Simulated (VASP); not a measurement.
Output of a VASP run:

### OSZICAR
```
...
DAV:   5    -0.258055458423E+02   -0.13102E-04   -0.27793E-04  1204   0.213E-01    0.263E-02
DAV:   6    -0.258055389312E+02    0.69112E-05   -0.88625E-06  1113   0.539E-02    0.144E-02
DAV:   7    -0.258055363590E+02    0.25722E-05   -0.56465E-06  1033   0.858E-02    0.289E-03
DAV:   8    -0.258055363319E+02    0.27117E-07   -0.99231E-07   463   0.826E-03
   9 F= -.25805536E+02 E0= -.25805536E+02  d E =-.699665E-03
       N       E                     dE             d eps       ncg     rms          rms(c)
DAV:   1    -0.258061939776E+02   -0.65762E-03   -0.34180E-02   929   0.235E+00    0.199E-01
DAV:   2    -0.258056305290E+02    0.56345E-03   -0.22831E-03   881   0.453E-01    0.576E-02
DAV:   3    -0.258055613094E+02    0.69220E-04   -0.96334E-05  1158   0.435E-01    0.251E-02
DAV:   4    -0.258055425526E+02    0.18757E-04   -0.30405E-05  1047   0.283E-01    0.672E-03
DAV:   5    -0.258055431105E+02   -0.55784E-06   -0.12341E-05  1119   0.458E-02    0.549E-03
DAV:   6    -0.258055427844E+02    0.32610E-06   -0.30399E-07   403   0.128E-02
  10 F= -.25805543E+02 E0= -.25805543E+02  d E =-.706117E-03
       N       E                     dE             d eps       ncg     rms          rms(c)
DAV:   1    -0.258058386914E+02   -0.29558E-03   -0.15676E-02   921   0.158E+00    0.135E-01
DAV:   2    -0.258055809529E+02    0.25774E-03   -0.10403E-03   881   0.309E-01    0.392E-02
DAV:   3    -0.258055488935E+02    0.32059E-04   -0.44596E-05  1166   0.298E-01    0.170E-02
DAV:   4    -0.258055402798E+02    0.86137E-05   -0.13902E-05  1063   0.191E-01    0.456E-03
DAV:   5    -0.258055405303E+02   -0.25050E-06   -0.55770E-06   985   0.309E-02
  11 F= -.25805541E+02 E0= -.25805541E+02  d E =-.703863E-03
       N       E                     dE             d eps       ncg     rms          rms(c)
DAV:   1    -0.258056481529E+02   -0.10787E-03   -0.55692E-03   921   0.944E-01    0.802E-02
DAV:   2    -0.258055567797E+02    0.91373E-04   -0.36922E-04   889   0.190E-01    0.230E-02
DAV:   3    -0.258055456507E+02    0.11129E-04   -0.16160E-05  1173   0.180E-01    0.991E-03
DAV:   4    -0.258055427563E+02    0.28944E-05   -0.48421E-06   995   0.112E-01    0.257E-03
DAV:   5    -0.258055427912E+02   -0.34952E-07   -0.15009E-06   475   0.190E-02
  12 F= -.25805543E+02 E0= -.25805543E+02  d E =-.706124E-03
       N       E                     dE             d eps       ncg     rms          rms(c)
DAV:   1    -0.258055687749E+02   -0.26019E-04   -0.14008E-03   945   0.481E-01    0.405E-02
DAV:   2    -0.258055455572E+02    0.23218E-04   -0.94780E-05   921   0.997E-02    0.116E-02
DAV:   3    -0.258055426536E+02    0.29036E-05   -0.38120E-06   977   0.940E-02    0.511E-03
DAV:   4    -0.258055419358E+02    0.71777E-06   -0.15174E-06   790   0.562E-02
  13 F= -.25805542E+02 E0= -.25805542E+02  d E =-.705269E-03
       N       E                     dE             d eps       ncg     rms          rms(c)
DAV:   1    -0.258062274023E+02   -0.68475E-03   -0.11169E-02  1110   0.197E+00    0.191E-01
DAV:   2    -0.258056938479E+02    0.53355E-03   -0.18732E-03   926   0.403E-01    0.527E-02
DAV:   3    -0.258056341842E+02    0.59664E-04   -0.65243E-05  1035   0.398E-01    0.245E-02
DAV:   4    -0.258056148842E+02    0.19300E-04   -0.23584E-05   998   0.258E-01    0.678E-03
DAV:   5    -0.258056151086E+02   -0.22442E-06   -0.68095E-06  1057   0.322E-02
  14 F= -.25805615E+02 E0= -.25805615E+02  d E =-.731728E-04
```

**OUTCAR**
```
------------------------ aborting loop because EDIFF is reached ----------------------------------------
  FORCE on cell =-STRESS in cart. coord.  units (eV):
  Direction    XX          YY          ZZ          XY          YZ          ZX
  --------------------------------------------------------------------------------------
  Total       -0.0507514     -0.0507514     -0.0507514      0.0000000      0.0000000      0.0000000
  in kB       -1.2104197     -1.2104197     -1.2104197      0.0000000      0.0000000      0.0000000
  external PRESSURE =      -1.2104197 kB  Pullay stress =       0.0000000 kB
  volume of cell :       67.18
      direct lattice vectors                 reciprocal lattice vectors
    -2.560870253  2.560870253  2.560870253     0.000000000  0.195246128  0.195246128
     2.560870253 -2.560870253  2.560870253     0.195246128  0.000000000  0.195246128
     2.560870253  2.560870253 -2.560870253     0.195246128  0.195246128  0.000000000
  FREE ENERGIE OF THE ION-ELECTRON SYSTEM (eV)
  ---------------------------------------------------
  free  energy   TOTEN  =       -25.8056151086 eV

  energy  without entropy=      -25.8056151086  energy(sigma->0) =      -25.80561511

 reached required accuracy - stopping structural energy minimisation
```
(Selected blocks of OUTCAR.)

### POSCAR
```
GeF4
1
   -2.5757334551     2.5757334551     2.5757334551
    2.5757334551    -2.5757334551     2.5757334551
    2.5757334551     2.5757334551    -2.5757334551
Ge F
1 4
Direct
  0.0000000000   0.0000000000   1.0000000000
  0.0000000000   0.6192965579   0.0000000000
  0.3807034421   0.3807034421   0.3807034421
  0.6192965579   0.0000000000   0.0000000000
  0.0000000000   0.0000000000   0.6192965579
```

Question: Reconstruct the remaining input files.

Answer: One answer among several that fit: the input of the run itself, LDA (Ceperley-Alder, Perdew-Zunger), plane waves, VASP's LDA PAW potentials (set 64).

**INCAR**
```
ALGO  =  Normal
EDIFF  =  1E-6
EDIFFG  =  -0.02
ENCUT  =  520
IBRION  =  2
ISIF  =  3
ISMEAR  =  0
LASPH  =  .TRUE.
LCHARG  =  .FALSE.
LMAXMIX  =  4
LREAL  =  .FALSE.
LWAVE  =  .FALSE.
NELM  =  100
NSW  =  60
PREC  =  Accurate
SIGMA  =  0.05
SYSTEM  =  GeF4
```

**KPOINTS**
```
Automatic mesh
0
Gamma
6 6 6
0 0 0
```

POTCAR, in this order: Ge_d F (LDA.64 set). Program: vasp_std.

The structure comes from a computed database's GeF4 entry (I-43m); how it stands against other phases isn't given here. This run relaxes it. Symmetry was kept, so distortions that lower it aren't found. The start is the result of an earlier pass.
